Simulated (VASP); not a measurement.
Method: PBEsol GGA, VASP's PBE PAW potentials (set 64) (plane waves; VASP).

A VASP calculation is set up with these files.

### INCAR
```
# general
SYSTEM =ZnGeP2
PREC   =Accurate
ENCUT  =500   # plane-wave cut-off (eV)
LREAL  =.FALSE.   # projection in real space or not
LASPH  =.TRUE.   # aspherical one-centre terms

# electronic loop
EDIFF  =1E-6
NELM   =100   # most electronic steps
ALGO   =Normal   # blocked Davidson
LMAXMIX=4

# smearing
ISMEAR =0
SIGMA  =0.05   # width (eV)

# functional
GGA    =PS   # PBEsol

# ions
IBRION =2   # conjugate gradients
NSW    =40
ISIF   =3   # ions, shape and volume
EDIFFG =-0.02   # ionic stop
PSTRESS=450   # kbar

# output
LWAVE  =.FALSE.
LCHARG =.FALSE.
```

**KPOINTS**
```
Regular mesh
0
gamma
6 6 6
```

POSCAR:
```
ZnGeP2
1.0
 -2.4679868560   2.4679868560   4.8628583081
  2.4679868560  -2.4679868560   4.8628583081
  2.4679868560   2.4679868560  -4.8628583081
Zn Ge P
2 2 4
Cartesian
  0.0000000000   0.0000000000   0.0000000000
 -0.0000000000   2.4679868560   2.4314291540
  0.0000000000   0.0000000000   4.8628583081
  2.4679868560   0.0000000000   2.4314291540
  1.2529755195   1.2339934280   6.0785728851
  3.7019802840   1.2150113365  -1.2157145770
  1.2150113365   1.2339934280   1.2157145770
 -1.2339934280   1.2529755195   3.6471437311
```

POTCAR, in this order: Zn Ge_d P (PBE.64 set). Program: vasp_std.

Output

File OSZICAR:
```
       N       E                     dE             d eps       ncg     rms          rms(c)
DAV:   1     0.713546920853E+03    0.71355E+03   -0.32922E+04  3080   0.341E+03
DAV:   2     0.971025249068E+02   -0.61644E+03   -0.59933E+03  2580   0.836E+02
DAV:   3    -0.273114284902E+02   -0.12441E+03   -0.12179E+03  2782   0.220E+02
DAV:   4    -0.356416996170E+02   -0.83303E+01   -0.82818E+01  3114   0.628E+01
DAV:   5    -0.358455575601E+02   -0.20386E+00   -0.20360E+00  3122   0.107E+01    0.177E+01
DAV:   6    -0.337400602330E+02    0.21055E+01   -0.75353E+00  3255   0.648E+01    0.122E+01
DAV:   7    -0.335431948302E+02    0.19687E+00   -0.44902E+00  3380   0.185E+01    0.600E+00
DAV:   8    -0.335114750069E+02    0.31720E-01   -0.26010E-01  3080   0.311E+00    0.194E+00
DAV:   9    -0.334987195055E+02    0.12756E-01   -0.34988E-02  3479   0.197E+00    0.286E-01
DAV:  10    -0.334982642437E+02    0.45526E-03   -0.81092E-03  3015   0.679E-01    0.151E-01
DAV:  11    -0.334983118845E+02   -0.47641E-04   -0.75342E-04  3490   0.253E-01    0.834E-02
DAV:  12    -0.334983204773E+02   -0.85927E-05   -0.71158E-05  3183   0.142E-01    0.308E-02
DAV:  13    -0.334983265519E+02   -0.60747E-05   -0.36375E-05  2784   0.444E-02    0.126E-02
DAV:  14    -0.334983268203E+02   -0.26835E-06   -0.20703E-06  2105   0.104E-02
   1 F= -.22170562E+00 E0= -.22170562E+00  d E =-.221706E+00
```

OUTCAR:
```
------------------------ aborting loop because EDIFF is reached ----------------------------------------
  FORCE on cell =-STRESS in cart. coord.  units (eV):
  Direction    XX          YY          ZZ          XY          YZ          ZX
  --------------------------------------------------------------------------------------
  Total       33.2678543     33.2678543     33.2342393      0.0000000      0.0000000      0.0000000
  in kB      449.8814446    449.8814446    449.4268696      0.0000000      0.0000000      0.0000000
  external PRESSURE =      -0.2700804 kB  Pullay stress =     450.0000000 kB
  volume of cell :      118.48
      direct lattice vectors                 reciprocal lattice vectors
    -2.467986856  2.467986856  4.862858308     0.000000000  0.202594272  0.102820187
     2.467986856 -2.467986856  4.862858308     0.202594272  0.000000000  0.102820187
     2.467986856  2.467986856 -4.862858308     0.202594272  0.202594272  0.000000000
  FREE ENERGIE OF THE ION-ELECTRON SYSTEM (eV)
  ---------------------------------------------------
  free  energy   TOTEN  =       -33.4983268203 eV

  energy  without entropy=      -33.4983268203  energy(sigma->0) =      -33.49832682
  enthalpy is  TOTEN    =        -0.2217056226 eV   P V=       33.2766211977

 reached required accuracy - stopping structural energy minimisation
```
(Selected blocks of OUTCAR.)

The compound is ZnGeP2 in the chalcopyrite structure. It was relaxed first under an external pressure of 45 GPa.
